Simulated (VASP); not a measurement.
Level of theory: PBEsol GGA with spin-orbit coupling, VASP's PBE PAW potentials (set 64) (plane waves; VASP 6.6.1).

The input files of a VASP run:

File POSCAR:
```
ZnCu2SiTe4
1.0
 -2.9885450000   2.9885450000   5.9464150000
  2.9885450000  -2.9885450000   5.9464150000
  2.9885450000   2.9885450000  -5.9464150000
Zn Si Cu Te
1 1 2 4
Cart
  0.0000000000   0.0000000000   0.0000000000
  0.0000000000   0.0000000000   5.9464150000
  0.0000000000   2.9885450000   2.9732075000
  2.9885450000   0.0000000000   2.9732075000
  1.4458580710  -1.4458580710   7.4873689831
  1.5426869290   1.5426869290  -1.5409539831
 -1.4458580710   1.4458580710   7.4873689831
  1.4458580710   1.4458580710   4.4054610169
```

### KPOINTS
```
Automatic
0
gamma
3 3 3
0 0 0
```

INCAR:
```
! general
SYSTEM        = ZnCu2SiTe4
PREC          = Accurate
ENCUT         = 300
LREAL         = F   ! projection in real space or not
LASPH         = T

! electronic loop
EDIFF         = 1E-6
NELM          = 100   ! most electronic steps
ALGO          = Normal   ! blocked Davidson
LMAXMIX       = 4   ! l cut-off of mixed one-centre charges

! smearing
ISMEAR        = -1
SIGMA         = 0.1   ! width (eV)

! functional
GGA           = PS
GGA_COMPAT    = F

! spin
MAGMOM        = 24*0.0
LSORBIT       = T
LNONCOLLINEAR = T

! ions
ISIF          = 2   ! forces and stress, cell fixed

! output
LWAVE         = F
LCHARG        = F
LORBIT        = 11   ! lm-projected
```

POTCAR, in this order: Zn Si Cu Te (PBE.64 set). Program: vasp_ncl.

Q: What will the output report for the number of irreducible k-points (NKPTS), largest plane-wave count, number of space-group operations, FFT grid (NGX, NGY, NGZ)?

A: 
* **number of irreducible k-points (NKPTS)**: 7
* **largest plane-wave count**: 5048
* **number of space-group operations**: 8
* **FFT grid (NGX, NGY, NGZ)**: 42 × 42 × 42

The structure comes from a computed database's ZnCu2SiTe4 entry (I-42m); how it stands against other phases isn't given here. The cell was not relaxed at this level. The k-mesh is coarse (spacing up to 0.50 per Å, 2π included), so the numbers may not be converged in it. The run is one of a series of settings (GGA_COMPAT = .FALSE., LNONCOLLINEAR = .TRUE., LSORBIT = .TRUE., MAGMOM = 0.0 0.0 0.0 0.0 0.0 0.0 0.0 0.0 0.0 0.0 0.0 0.0 0.0 0.0 0.0 0.0 0.0 0.0 0.0 0.0 0.0 0.0 0.0 0.0, program vasp_ncl against the base run), some of them coarse on purpose.
